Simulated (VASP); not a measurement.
# From one sheet to two: 1T-CdI2 monolayer

What are the lattice, gap and band positions of 1T-CdI2 monolayer, and what does a second sheet change?

Calculated with VASP 6.6.1; optB86b-vdW; plane waves and PAW (Cd, I), in the first sound run; inputs show where later runs differ.

**1. Set-up**

The cell holds 3 atoms: 1 Cd and 2 I. Cell: a = 4.330 Å, b = 4.330 Å, c = 22.000 Å, α = 90.0°, β = 90.0°, γ = 120.0°. Vacuum lies along c.

As a file:

```cif
data_structure
_symmetry_space_group_name_H-M 'P 1'
_symmetry_Int_Tables_number 1
_cell_length_a 4.3300
_cell_length_b 4.3300
_cell_length_c 22.0000
_cell_angle_alpha 90.000
_cell_angle_beta 90.000
_cell_angle_gamma 120.000
_cell_volume 357.21
loop_
_atom_site_label
_atom_site_type_symbol
_atom_site_fract_x
_atom_site_fract_y
_atom_site_fract_z
_atom_site_occupancy
Cd1 Cd 0.00000 0.00000 0.50000 1
I2 I 0.33333 0.66667 0.41818 1
I3 I 0.66667 0.33333 0.58182 1
```

**2. Relaxing the monolayer**

The sheet's cell relaxes in its plane with the atoms, while the vacuum is kept.

INCAR reads:

```
SYSTEM = CdI2
PREC = Normal
ENCUT = 360
EDIFF = 1E-06
NELM = 120
ISMEAR = 0
SIGMA = 0.03
LREAL = .FALSE.
ALGO = Normal
GGA = MK
AGGAC = 0
LUSE_VDW = .TRUE.
PARAM1 = 0.1234
PARAM2 = 1
LASPH = .TRUE.
NBANDS = 19
LORBIT = 11
LWAVE = .FALSE.
LCHARG = .FALSE.
KPAR = 4
IBRION = 2
NSW = 50
ISIF = 3
EDIFFG = -0.015
POTIM = 0.4
IDIPOL = 3
LDIPOL = .TRUE.
DIPOL = 0.5 0.5 0.5
LATTICE_CONSTRAINTS = .TRUE. .TRUE. .FALSE.
```

POSCAR reads:

```
CdI2
1.0
    4.3300000000      0.0000000000      0.0000000000
   -2.1650000000      3.7498899984      0.0000000000
    0.0000000000      0.0000000000     22.0000000000
Cd I
1 2
Direct
    0.0000000000      0.0000000000      0.5000000000
    0.3333333333      0.6666666667      0.4181818182
    0.6666666667      0.3333333333      0.5818181818
```

KPOINTS reads:

```
Automatic mesh
0
Gamma
9 9 1
0 0 0
```

PAW data sets: Cd and I (PBE family, release 64).

Started as:

```console
$ mpirun -np 4 vasp_std
```

The program printed:

```text
[banner, memory and clock lines left out]
running    4 mpi-ranks, on    1 nodes
 distrk:  each k-point on    1 cores,    4 groups
 distr:  one band on    1 cores,    1 groups

 POSCAR found type information on POSCAR CdI
 POSCAR found :  2 types and       3 ions
|                                                                             |
|               ----> ADVICE to this user running VASP <----                  |
|                                                                             |
|     You have switched on vdW-DFT.                                           |
|     This routine was written and supplied by Jiri Klimes. We recommend      |
|     that you carefully read and cite the following publications:            |
|       J. Klimes, D.R. Bowler, A. Michelides                                 |
|          J. Phys.: Cond Matt. 22 022201 (2010)                              |
|       J. Klimes, D.R. Bowler, A. Michelides                                 |
|          Phys. Rev. B. 83, 195131 (2011)                                    |
|     and references therein.                                                 |
|                                                                             |

|                                                                             |
|               ----> ADVICE to this user running VASP <----                  |
|                                                                             |
|     You enforced a specific xc type in the INCAR file but a different       |
|     [... a line on the potential file left out ...]
|     I HOPE YOU KNOW WHAT YOU ARE DOING!                                     |
|                                                                             |

 LDA part: xc-table for (Slater+PW92), standard interpolation
 POSCAR, INCAR and KPOINTS ok, starting setup
 FFT: planning ... GRIDC
 FFT: planning ... GRID_SOFT
 FFT: planning ... GRID
 WAVECAR not read
 entering main loop
       N       E                     dE             d eps       ncg     rms          rms(c)
DAV:   1     0.181506514029E+03    0.18151E+03   -0.72422E+03   456   0.738E+02
DAV:   2     0.180551604104E+02   -0.16345E+03   -0.16057E+03   616   0.185E+02
DAV:   3     0.176911764108E+01   -0.16286E+02   -0.16231E+02   521   0.700E+01
DAV:   4     0.132944090926E+01   -0.43968E+00   -0.43949E+00   666   0.113E+01
DAV:   5     0.132568662626E+01   -0.37543E-02   -0.37542E-02   569   0.111E+00    0.498E+00
DAV:   6     0.168817898849E+01    0.36249E+00   -0.74322E-01   511   0.764E+00    0.447E+00
DAV:   7     0.171542999020E+01    0.27251E-01   -0.19496E-01   591   0.247E+00    0.210E+00
DAV:   8     0.171499723211E+01   -0.43276E-03   -0.21023E-02   559   0.147E+00    0.322E-01
DAV:   9     0.171460947985E+01   -0.38775E-03   -0.37362E-03   540   0.549E-01    0.753E-02
DAV:  10     0.171429315329E+01   -0.31633E-03   -0.59215E-04   525   0.233E-01    0.533E-02
DAV:  11     0.171383721531E+01   -0.45594E-03   -0.20293E-04   559   0.729E-02    0.212E-02
DAV:  12     0.171361497039E+01   -0.22224E-03   -0.44235E-05   614   0.301E-02    0.124E-02
DAV:  13     0.171327105531E+01   -0.34392E-03   -0.96185E-05   564   0.329E-02    0.756E-03
DAV:  14     0.171322737379E+01   -0.43682E-04   -0.29131E-06   556   0.969E-03    0.569E-03
DAV:  15     0.171297671101E+01   -0.25066E-03   -0.11545E-04   559   0.308E-02    0.253E-03
DAV:  16     0.171292977155E+01   -0.46939E-04   -0.11321E-05   520   0.118E-02    0.152E-03
DAV:  17     0.171291280014E+01   -0.16971E-04   -0.16681E-06   462   0.824E-03    0.575E-04
DAV:  18     0.171290076147E+01   -0.12039E-04   -0.16244E-06   452   0.604E-03    0.408E-04
DAV:  19     0.171289587301E+01   -0.48885E-05   -0.47300E-07   471   0.269E-03    0.299E-04
DAV:  20     0.171289261511E+01   -0.32579E-05   -0.40286E-07   443   0.234E-03    0.250E-04
DAV:  21     0.171289206633E+01   -0.54878E-06   -0.36306E-08   471   0.961E-04
   1 F= 0.17128921E+01 E0= 0.17128921E+01  d E =0.171289E+01
 curvature:   0.00 expect dE= 0.000E+00 dE for cont linesearch  0.000E+00
 trial: gam= 0.00000 g(F)=  0.132E-01 g(S)=  0.574E-01 ort = 0.000E+00 (trialstep = 0.100E+01)
 search vector abs. value=  0.706E-01
 bond charge predicted
       N       E                     dE             d eps       ncg     rms          rms(c)
DAV:   1     0.133795136238E+01   -0.37494E+00   -0.87503E+00   465   0.237E+01    0.378E+00
DAV:   2     0.161483457212E+01    0.27688E+00   -0.74381E-01   512   0.900E+00    0.135E+00
DAV:   3     0.165450736301E+01    0.39673E-01   -0.82785E-02   531   0.193E+00    0.975E-01
DAV:   4     0.166298223536E+01    0.84749E-02   -0.12582E-02   507   0.613E-01    0.355E-01
DAV:   5     0.166369868314E+01    0.71645E-03   -0.22863E-03   570   0.416E-01    0.192E-01
DAV:   6     0.166368971440E+01   -0.89687E-05   -0.34545E-04   595   0.174E-01    0.582E-02
DAV:   7     0.166369689827E+01    0.71839E-05   -0.38903E-05   519   0.470E-02    0.236E-02
DAV:   8     0.166369101281E+01   -0.58855E-05   -0.35111E-06   489   0.149E-02    0.128E-02
DAV:   9     0.166368303375E+01   -0.79791E-05   -0.12880E-06   423   0.748E-03    0.199E-03
DAV:  10     0.166367380298E+01   -0.92308E-05   -0.65677E-07   454   0.420E-03    0.772E-04
DAV:  11     0.166365950534E+01   -0.14298E-04   -0.24867E-06   446   0.601E-03    0.138E-03
DAV:  12     0.166365566915E+01   -0.38362E-05   -0.25725E-07   472   0.283E-03    0.482E-04
DAV:  13     0.166365103185E+01   -0.46373E-05   -0.53076E-07   438   0.388E-03    0.343E-04
DAV:  14     0.166364976094E+01   -0.12709E-05   -0.11886E-07   488   0.253E-03    0.226E-04
DAV:  15     0.166364932622E+01   -0.43472E-06   -0.20579E-08   439   0.124E-03
   2 F= 0.16636493E+01 E0= 0.16636493E+01  d E =-.492427E-01
[...]
3 F= 0.16568810E+01 E0= 0.16568810E+01  d E =-.560111E-01
[...]
4 F= 0.16568662E+01 E0= 0.16568662E+01  d E =-.560258E-01
[...]
5 F= 0.16560153E+01 E0= 0.16560153E+01  d E =-.850929E-03
[...]
6 F= 0.16542052E+01 E0= 0.16542052E+01  d E =-.266104E-02
[...]
7 F= 0.16538759E+01 E0= 0.16538759E+01  d E =-.299033E-02
 curvature:  -1.74 expect dE=-0.218E-03 dE for cont linesearch -0.165E-03
 ZBRENT: bracketing found
 ZBRENT: interpolating
 opt :   8.1969  next Energy=     1.653474 (dE=-0.339E-02)
 bond charge predicted
       N       E                     dE             d eps       ncg     rms          rms(c)
DAV:   1     0.165010355796E+01   -0.37731E-02   -0.26843E-01   471   0.350E+00    0.487E-01
DAV:   2     0.165288230484E+01    0.27787E-02   -0.15646E-02   549   0.113E+00    0.146E-01
DAV:   3     0.165335013472E+01    0.46783E-03   -0.10168E-03   559   0.236E-01    0.105E-01
DAV:   4     0.165346310556E+01    0.11297E-03   -0.16456E-04   523   0.729E-02    0.436E-02
DAV:   5     0.165347322184E+01    0.10116E-04   -0.48053E-05   587   0.510E-02    0.178E-02
DAV:   6     0.165347353029E+01    0.30845E-06   -0.40751E-06   603   0.178E-02
   8 F= 0.16534735E+01 E0= 0.16534735E+01  d E =-.339269E-02
 curvature:  -4.24 expect dE=-0.987E-04 dE for cont linesearch -0.136E-07
 trial: gam=-0.00374 g(F)=  0.239E-05 g(S)=  0.209E-04 ort = 0.165E-05 (trialstep = 0.252E+01)
 search vector abs. value=  0.233E-04
 reached required accuracy - stopping structural energy minimisation
```

Elapsed: 4.4 min, on 4 MPI ranks of Intel Xeon 6975P-C (Granite Rapids), shared host; peak memory 1.9 GiB; 17 min of CPU time.

Lines that name or quote the potential files are left out of all logs, and their timing lines are given in words.

Parts of OUTCAR (step 2):

```text
ion  position               nearest neighbor table
   1  0.000  0.000  0.500-   2 3.08   3 3.08   3 3.08   2 3.08   3 3.08   2 3.08
   2  0.333  0.667  0.418-   1 3.08   1 3.08   1 3.08
   3  0.667  0.333  0.582-   1 3.08   1 3.08   1 3.08

  LATTYP: Found a hexagonal cell.
 ALAT       =     4.3300000000
 C/A-ratio  =     5.0808314088

 Subroutine GETGRP returns: Found 12 space group operations
 (whereof 12 operations were pure point group operations)

The static configuration has the point symmetry D_3d.

 Found     12 irreducible k-points:

   k-points           NKPTS =     12   k-points in BZ     NKDIM =     12   number of bands    NBANDS=     19

   dimension x,y,z NGX =    20 NGY =   20 NGZ =  108
   dimension x,y,z NGXF=    40 NGYF=   40 NGZF=  216

   ENCUT  =  360.0 eV  26.46 Ry    5.14 a.u.   6.70  6.70 34.04*2*pi/ulx,y,z

   NELECT =      26.0000    total number of electrons

 k-points in reciprocal lattice and weights: Automatic mesh
   0.00000000  0.00000000  0.00000000       0.012
   0.11111111  0.00000000  0.00000000       0.074
   0.22222222  0.00000000  0.00000000       0.074
   0.33333333  0.00000000  0.00000000       0.074
   0.44444444  0.00000000  0.00000000       0.074
   0.11111111  0.11111111  0.00000000       0.074
   0.22222222  0.11111111  0.00000000       0.148
   0.33333333  0.11111111  0.00000000       0.148
   0.44444444  0.11111111  0.00000000       0.074
   0.22222222  0.22222222  0.00000000       0.074
   0.33333333  0.22222222  0.00000000       0.148
   0.33333333  0.33333333  0.00000000       0.025

 dipolmoment           0.000000      0.000000     -0.000000 electrons x Angstroem

 average (electrostatic) potential at core
       1 -44.4825       2 -98.5028       3 -98.5028

 E-fermi :  -3.6396

 k-point     1 :       0.0000    0.0000    0.0000
  band No.  band energies     occupation
    ...
      9      -4.7219      2.00000
     10      -4.0513      2.00000
     11      -4.0513      2.00000
     12      -3.7783      2.00000
     13      -3.7783      2.00000
     14      -0.9991      0.00000
     15       0.7673      0.00000
     16       1.6116      0.00000
     17       1.6694      0.00000
     18       2.5401      0.00000
    ...

 k-point     2 :       0.1111    0.0000    0.0000
  band No.  band energies     occupation
    ...
      9      -4.6891      2.00000
     10      -4.5388      2.00000
     11      -4.2178      2.00000
     12      -4.1436      2.00000
     13      -3.7815      2.00000
     14      -0.6737      0.00000
     15       1.2059      0.00000
     16       1.6162      0.00000
     17       1.7259      0.00000
     18       2.3471      0.00000
    ...

 k-point     3 :       0.2222    0.0000    0.0000
  band No.  band energies     occupation
    ...
      9      -5.4627      2.00000
     10      -4.8662      2.00000
     11      -4.5515      2.00000
     12      -4.4969      2.00000
     13      -3.8474      2.00000
     14      -0.5270      0.00000
     15       1.2339      0.00000
     16       1.9876      0.00000
     17       2.1926      0.00000
     18       2.7881      0.00000
    ...

Total vdW correction in eV:      5.8319791

  Total        0.0285014      0.0285014     -0.1281928     -0.0000000      0.0000000      0.0000000
  in kB        0.1338969      0.1338969     -0.6022385     -0.0000000      0.0000000      0.0000000
  external PRESSURE =      -0.1114816 kB  Pullay stress =       0.0000000 kB

  energy-cutoff  :      360.00
  volume of cell :      341.04
      direct lattice vectors                 reciprocal lattice vectors
     4.230835987 -0.000000000  0.000000000     0.236359907  0.136462456  0.000000000
    -2.115417994  3.664011444  0.000000000     0.000000000  0.272924912  0.000000000
     0.000000000  0.000000000 22.000000000     0.000000000  0.000000000  0.045454545

 POSITION                                       TOTAL-FORCE (eV/Angst)
 -----------------------------------------------------------------------------------
      0.00000     -0.00000     11.00000         0.000000      0.000000      0.000000
     -0.00000      2.44267      9.25551         0.000000      0.000000     -0.005563
      2.11542      1.22134     12.74449        -0.000000     -0.000000      0.005563
 -----------------------------------------------------------------------------------
    total drift:                                0.000000      0.000000      0.000000

  FREE ENERGIE OF THE ION-ELECTRON SYSTEM (eV)
  ---------------------------------------------------
  free  energy   TOTEN  =         1.6534735303 eV

  energy  without entropy=        1.6534735303  energy(sigma->0) =        1.65347353

Total vdW correction in eV:      5.8319976

 reached required accuracy - stopping structural energy minimisation

 vacuum level on the upper side and lower side of the slab         2.550         2.550

 total charge
# of ion       s       p       d       tot
------------------------------------------
    1        0.390   0.239   9.567  10.196
    2        1.517   2.765   0.013   4.295
    3        1.517   2.765   0.013   4.295
--------------------------------------------------
tot          3.424   5.768   9.593  18.786

[... 3 further parts left out ...]
```

CONTCAR:

```
CdI2
   1.00000000000000
     4.2308359871811652   -0.0000000000000000    0.0000000000000000
    -2.1154179935905826    3.6640114441567446    0.0000000000000000
     0.0000000000000000    0.0000000000000000   22.0000000000000000
  Cd              I
     1     2
Direct
     0.0000000000000000    0.0000000000000000    0.5000000000000000
     0.3333333332999970    0.6666666667000030    0.4207051213971404
     0.6666666667000030    0.3333333332999970    0.5792948786028596
```

The gap is read on the k-mesh alone, so it is an upper bound where the band edges lie off the mesh. The PAW data sets were made with PBE, which is usual practice but a small mismatch for other functionals. The run keeps the 12 symmetry operations of its start, so it cannot find a distortion of lower symmetry.

Step by step:

```
step  energy less that of the first step (eV)  largest force (eV/Å)  pressure (GPa)  volume (Å³)
   1                                   0.0000                0.4135           -0.69       357.21
   2                                  -0.0492                0.2119           -0.30       343.62
   3                                  -0.0560                0.0985           -0.06       337.14
   4                                  -0.0560                0.0911           -0.05       336.74
   5                                  -0.0569                0.0784           -0.04       337.32
   6                                  -0.0587                0.0396           -0.03       339.05
   7                                  -0.0590                0.0396            0.00       342.53
   8                                  -0.0594                0.0056           -0.01       341.04
```

```
cell as run  before  after  change
      a (Å)   4.330  4.231  -2.3 %
      b (Å)   4.330  4.231  -2.3 %
```

The atoms that moved most (Å, along periodic axes as changes of fractional coordinates times the final cell, across vacuum about the mean position):

```
atom     dx     dy      dz  length
  I3  0.000  0.000  -0.056   0.056
  I2  0.000  0.000   0.056   0.056
```

The relaxed structure:

```
Cd I
1.0
     4.23084    0.00000    0.00000
    -2.11542    3.66401    0.00000
     0.00000    0.00000   22.00000
Cd I
1 2
Direct
  0.00000 0.00000 0.50000
  0.33333 0.66667 0.42071
  0.66667 0.33333 0.57929
```

Numbers from this step:

```yaml
electronic_steps: 88
electrons: 26
free_energy_toten: 1.653 eV
fermi_energy: -3.640 eV
metallic: no
dipole_moment: 0, 0, 0 e·Å
gap_on_the_k_mesh: 2.405 eV
least_direct_gap_on_the_k_mesh: 2.634 eV
```

The run ended after 8 ionic steps, 0.059 eV below its first step, once forces and stress met EDIFFG = -0.015.

(Continued in part 2 of 6.)

[Lines on the potential files, build, host, timing and source positions are cut from VASP's logs without a mark.]

[Logs are printed without paths, hosts, clocks, repeated set-up lines and the standing remarks that a program may print on its own settings, such as how far it seeks lower states.]

[Hosts, paths, dates, database ids (printed as entryN), source tags and the programs' standing remarks are cut or masked in the printed files.]

[Runs that stopped without an error message from VASP are left out.]

[In band tables of VASP the shares of atoms and orbitals are scaled to a sum of 1 inside the atoms' spheres.]
